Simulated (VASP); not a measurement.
These are PBE GGA, VASP's PBE PAW potentials (set 64) (plane waves; VASP) values and carry that method's errors.

VASP input:

**INCAR**
```
ALGO=Normal
EDIFF=1E-6
ENCUT=400
GGA=PE
ISIF=2
ISMEAR=1
LASPH=.TRUE.
LCHARG=.FALSE.
LREAL=.FALSE.
LWAVE=.FALSE.
NBANDS=18
NELM=100
PREC=Accurate
SIGMA=0.1
SYSTEM=Ca
```

### KPOINTS
```
Automatic mesh
0
Gamma
10 10 10
0 0 0
```

**POSCAR**
```
Ca
1
    0.0000000000     2.8199560000     2.7420570000
    2.7970460000     0.0000000000     2.7420570000
    2.7970460000     2.8199560000     0.0000000000
Ca
1
Direct
  0.0000000000   0.0000000000   0.0000000000
```

POTCAR, in this order: Ca_sv (PBE.64 set). Program: vasp_std.

Q: Estimate the energy per atom (σ→0).

A: 
```
Quantity                        Value
---------------------  --------------
energy per atom (σ→0)  -1.930 eV/atom
```

**OSZICAR**
```
...
DAV:   4    -0.193819430545E+01   -0.32006E-01   -0.31962E-01  7512   0.267E+00
DAV:   5    -0.193880322532E+01   -0.60892E-03   -0.60889E-03  7362   0.294E-01    0.224E+00
DAV:   6    -0.193236920592E+01    0.64340E-02   -0.74318E-03  6804   0.664E-01    0.137E+00
DAV:   7    -0.193071088146E+01    0.16583E-02   -0.14333E-02  6624   0.896E-01    0.105E-01
DAV:   8    -0.193033102582E+01    0.37986E-03   -0.99363E-04  7124   0.246E-01    0.205E-02
DAV:   9    -0.193034134364E+01   -0.10318E-04   -0.10275E-04  8300   0.486E-02    0.418E-03
DAV:  10    -0.193034132950E+01    0.14147E-07   -0.43932E-06  6844   0.137E-02
   1 F= -.19303413E+01 E0= -.19304691E+01  d E =0.383211E-03
```

The compound is Ca in the fcc structure. The cell was not relaxed at this level, and it is strained from cubic to face-centred orthorhombic. The run is one of a series of settings (NBANDS = 18 against the base run), some of them coarse on purpose.
